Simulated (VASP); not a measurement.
A 63-atom supercell of CdTe (zinc blende) holds Te vacancy in charge state +0. Its energy is computed twice, with the total moment held at 0 and at 2 μB, each time at fixed atomic positions from PBE. The numbers are results of HSE06 screened hybrid, VASP's PBE PAW potentials (set 64) (plane waves; VASP 6.6.1), not measurements. Run with PREC = Normal, LREAL = Auto, ISYM = 0, EDIFF = 1E-5, 400 eV cut-off, 1×1×1 Γ-centred mesh, Gaussian smearing of 0.050 eV, potentials Cd Te.

The supercell is sampled at Γ alone, which is coarse: total energies, pressure and levels can be off, energies of defects by several tenths of an eV.

Task: Which spin state lies lower, and by how much?

Result: The state with 0 μB lies lower, by 0.98 eV.

The cell is a supercell with a defect, built from CdTe (zinc blende). The cell's shape and the atomic positions, which differ between the two states, come from PBE; nothing was relaxed with HSE06.
